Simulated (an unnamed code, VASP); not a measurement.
Two plane-wave programs on SiBPC

The input INCAR:

```
SYSTEM = SiBPC
  PREC = Accurate
  ENCUT = 520
  EDIFF = 1E-6
  ISMEAR = 0
  SIGMA = 0.05
  LREAL = .FALSE.
  LASPH = .TRUE.
  NELM = 120
  ALGO = Normal
  ISIF = 2
  LWAVE = .FALSE.
  LCHARG = .FALSE.
  LDIPOL = .TRUE.
  IDIPOL = 3
  DIPOL = 0.5 0.5 0.373
  GGA = PE
  IVDW = 12
  NBANDS = 16
  GGA_COMPAT = .FALSE.
  NELMDL = -8
```

The input KPOINTS:

```
Automatic mesh
0
G
  9 9 1
  0 0 0
```

File POSCAR:

```
SiBPC
1.0
    3.1485984019      0.0000000000      0.0000000000
   -1.5742992010      2.7267662024      0.0000000000
    0.0000000000      0.0000000000     17.5000000000
B P C Si
1 1 1 1
Direct
    0.3333333333      0.6666666667      0.2571428571
    0.6666666667      0.3333333333      0.2571428571
    1.1111111111     -0.1111111111      0.4885714286
    1.4444444444     -0.4444444444      0.4885714286
```

Input for the unnamed code:

```yaml
crystal:
  lattice:
    - [3.1485984019, 0.0, 0.0]
    - [-1.574299201, 2.7267662024, 0.0]
    - [0.0, 0.0, 17.5]
  atoms:
    - { symbol: B, position: [0.3333333333, 0.6666666667, 0.2571428571] }
    - { symbol: P, position: [0.6666666667, 0.3333333333, 0.2571428571] }
    - { symbol: C, position: [1.1111111111, -0.1111111111, 0.4885714286] }
    - { symbol: Si, position: [1.4444444444, -0.4444444444, 0.4885714286] }
basis:
  ecutwfc: 420
kpoints:
  mp_grid: { grid: [9, 9, 1] }
hamiltonian:
  xc: pbe
  dispersion: d3bj
scf:
  occupations: { method: gaussian, width: 0.05 }
output:
  forces: true
  eigenvalues: true
efield:
  axis: 3
  dipole_correction: true
  ramp_width: 0.04
```

Alike in both runs: task single point; functional PBE; dispersion D3(BJ); k mesh 9 × 9 × 1; occupations gaussian, width 0.05 eV; no spin polarisation.

|  | VASP | unnamed code |
| --- | --- | --- |
| version | VASP 6.6.1 | unnamed code |
| potentials or method | VASP PAW PBE potentials, release 64 (B, P, C, Si) | scalar-relativistic, plane waves, PAW |
| plane-wave cutoff (eV) | 520 | 420 |
| valence electrons in the cell | 16 | 16 |

```csv
,VASP,unnamed code,unnamed code less VASP
gap on the k mesh at the Fermi level (eV),0.74,0.74,-0.007
least direct gap on the mesh (eV),0.74,0.74,-0.007
rms of the force components (eV/Å),0.035,0.035,+0.0001
```

Atom by atom the forces differ by 0.000 eV/Å (rms over components).

Time and hardware:

|  | unnamed code | VASP |
| --- | --- | --- |
| wall time | 6.8 s | not given |
| run on | 1 thread | 1 core |
| processor | Arm Neoverse V1 | Intel Xeon 8481C |
| launch command | `dft run input.yaml --threads 1 --pin off --max-ram 3072MiB --backend cpu --events-out ev --progress --plain --runs-dir out` | `mpirun -np 1 vasp_std > vasp.out` |

Each time is that of a single run on a shared host, so it is rough. A time includes anything else that the run computed. The unnamed code was a development build.
